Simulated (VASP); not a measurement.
Computed with revPBE GGA, VASP's PBE PAW potentials (set 64) (plane waves; VASP).

VASP input:

INCAR:
```
SYSTEM=ZrS2
PREC=Accurate; ENCUT=520; LREAL=.FALSE.
LASPH=.TRUE.
EDIFF=1E-6; NELM=100; ALGO=Normal
LMAXMIX=4
ISMEAR=0; SIGMA=0.05
GGA=RE
IBRION=2; NSW=60; ISIF=3
EDIFFG=-0.02
LWAVE=.FALSE.; LCHARG=.FALSE.
```

### POSCAR
```
ZrS2
1.0
  1.8553919578  -3.2136331619   0.0000000000
  1.8553919578   3.2136331619   0.0000000000
  0.0000000000   0.0000000000   7.7497000505
Zr S
1 2
direct
  0.0000000000   0.0000000000   0.0000000000
  0.3333330000   0.6666670000   0.1870523942
  0.6666670000   0.3333330000   0.8129476058
```

### KPOINTS
```
Automatic mesh
0
Gamma
6 6 3
0 0 0
```

POTCAR, in this order: Zr_sv S (PBE.64 set). Program: vasp_std.

The resulting files:

OSZICAR:
```
       N       E                     dE             d eps       ncg     rms          rms(c)
DAV:   1     0.196006044945E+03    0.19601E+03   -0.11776E+04   544   0.134E+03
DAV:   2    -0.104260417211E+02   -0.20643E+03   -0.20379E+03   728   0.310E+02
DAV:   3    -0.225186132110E+02   -0.12093E+02   -0.12072E+02   968   0.741E+01
DAV:   4    -0.228438227963E+02   -0.32521E+00   -0.32513E+00   768   0.101E+01
DAV:   5    -0.228548660455E+02   -0.11043E-01   -0.11043E-01   880   0.154E+00    0.158E+01
DAV:   6    -0.206451685141E+02    0.22097E+01   -0.91407E+00   672   0.168E+01    0.836E+00
DAV:   7    -0.206041377392E+02    0.41031E-01   -0.66752E-01   848   0.495E+00    0.386E+00
DAV:   8    -0.206104807820E+02   -0.63430E-02   -0.97936E-02   752   0.216E+00    0.620E-01
DAV:   9    -0.206114517455E+02   -0.97096E-03   -0.11925E-02   736   0.758E-01    0.477E-01
DAV:  10    -0.206115120234E+02   -0.60278E-04   -0.17689E-03   776   0.308E-01    0.183E-01
DAV:  11    -0.206114428073E+02    0.69216E-04   -0.38488E-04   720   0.150E-01    0.534E-02
DAV:  12    -0.206113813414E+02    0.61466E-04   -0.18910E-04   728   0.963E-02    0.474E-02
DAV:  13    -0.206113648230E+02    0.16518E-04   -0.23474E-05   776   0.354E-02    0.315E-03
DAV:  14    -0.206113641484E+02    0.67459E-06   -0.13801E-06   608   0.817E-03
   1 F= -.20611364E+02 E0= -.20611364E+02  d E =-.206114E+02
```

**OUTCAR**
```
------------------------ aborting loop because EDIFF is reached ----------------------------------------
  FORCE on cell =-STRESS in cart. coord.  units (eV):
  Direction    XX          YY          ZZ          XY          YZ          ZX
  --------------------------------------------------------------------------------------
  Total       -0.0033419     -0.0033419     -0.0371466      0.0000000     -0.0000000     -0.0000000
  in kB       -0.0579372     -0.0579372     -0.6439949      0.0000000     -0.0000000     -0.0000000
  external PRESSURE =      -0.2532898 kB  Pullay stress =       0.0000000 kB
  volume of cell :       92.42
      direct lattice vectors                 reciprocal lattice vectors
     1.855391958 -3.213633162  0.000000000     0.269484837 -0.155587142  0.000000000
     1.855391958  3.213633162  0.000000000     0.269484837  0.155587142  0.000000000
     0.000000000  0.000000000  7.749700051     0.000000000  0.000000000  0.129037252
 POSITION                                       TOTAL-FORCE (eV/Angst)
 -----------------------------------------------------------------------------------
      0.00000      0.00000      0.00000        -0.000000      0.000000      0.000000
      1.85539      1.07121      1.44960        -0.000000      0.000000     -0.018542
      1.85539     -1.07121      6.30010         0.000000     -0.000000      0.018542
 -----------------------------------------------------------------------------------
    total drift:                                0.000000      0.000000      0.000000
  FREE ENERGIE OF THE ION-ELECTRON SYSTEM (eV)
  ---------------------------------------------------
  free  energy   TOTEN  =       -20.6113641484 eV

  energy  without entropy=      -20.6113641484  energy(sigma->0) =      -20.61136415

 reached required accuracy - stopping structural energy minimisation
```
(Selected blocks of OUTCAR.)

Without a dispersion term in the relaxation, distances and binding between the weakly bound layers, chains or molecules are unreliable, and so is what depends on them.

The compound is ZrS2 in the 1T layered structure. It was relaxed first, which changed the volume by +37 %. The start is the result of an earlier pass.
